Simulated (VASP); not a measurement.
Calculation: LDA (Ceperley-Alder, Perdew-Zunger), VASP's LDA PAW potentials (set 64) (plane waves; VASP).

Input for VASP

### POSCAR
```
Mg3Sb2
1.0
  2.0793582670  -3.6015551026   0.0000000000
  2.0793582670   3.6015551026   0.0000000000
  0.0000000000   0.0000000000   6.5133555594
Mg Sb
3 2
Direct
  0.0000000000   0.0000000000   0.0000000000
  0.3333330000   0.6666670000   0.6288218466
  0.6666670000   0.3333330000   0.3711781534
  0.3333330000   0.6666670000   0.2134254976
  0.6666670000   0.3333330000   0.7865745024
```

KPOINTS:
```
Automatic mesh
0
Gamma
9 9 5
0 0 0
```

**INCAR**
```
# general
SYSTEM   =  Mg3Sb2
PREC     =  Accurate
ENCUT    =  500
LREAL    =  .False.
LASPH    =  .True.

# electronic loop
EDIFF    =  1E-6
NELM     =  100
ALGO     =  Normal
LMAXMIX  =  4

# smearing
ISMEAR   =  1
SIGMA    =  0.1

# ions
IBRION   =  2
NSW      =  40
ISIF     =  3
EDIFFG   =  -0.02
PSTRESS  =  300

# output
LWAVE    =  .False.
LCHARG   =  .False.
```

POTCAR, in this order: Mg Sb (LDA.64 set). Program: vasp_std.

Energy and stress use the plane-wave basis of the starting cell. Unless said otherwise, spin-orbit coupling is left out, though it shifts the bands of the heavy elements here.

Problem. What does the run give for the energy per atom (σ→0), volume per atom, band gap (on the k-mesh)?

Solution. 
```yaml
energy per atom (σ→0): -2.936 eV/atom
band gap (on the k-mesh): none (metal, semimetal or under 0.01 eV)
volume_per_atom: 18.16 Å³/atom
```

**OSZICAR**
```
...
DAV:   4    -0.146920497497E+02    0.26896E-06   -0.89320E-07   764   0.760E-03
   9 F= 0.23171052E+01 E0= 0.23174135E+01  d E =-.215330E-03
       N       E                     dE             d eps       ncg     rms          rms(c)
DAV:   1    -0.146803456363E+02    0.11704E-01   -0.13776E-03  1216   0.266E-01    0.150E-02
DAV:   2    -0.146803392055E+02    0.64308E-05   -0.93963E-05  1356   0.688E-02    0.104E-02
DAV:   3    -0.146803363265E+02    0.28790E-05   -0.82226E-06  1412   0.174E-02    0.335E-03
DAV:   4    -0.146803360052E+02    0.32127E-06   -0.62336E-07   656   0.572E-03
  10 F= 0.23170006E+01 E0= 0.23173083E+01  d E =-.104624E-03
```

The compound is Mg3Sb2 in the a-la2o3 structure. This run relaxes it under an external pressure of 30 GPa. Symmetry was kept, so distortions that lower it aren't found.
